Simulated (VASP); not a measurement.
All values below come from PBEsol GGA, VASP's PBE PAW potentials (set 64) (plane waves; VASP).

Gaps are without spin-orbit coupling.

Question: Order these relaxed crystals by band gap, smallest first: CsSnI3, Pm-3m (221); GaN, P6_3mc (186); BN, P6_3mc (186); MoSe2, R3m (160).

Answer: CsSnI3, Pm-3m (221) (0.14 eV), MoSe2, R3m (160) (0.88 eV), GaN, P6_3mc (186) (1.91 eV), BN, P6_3mc (186) (4.94 eV)
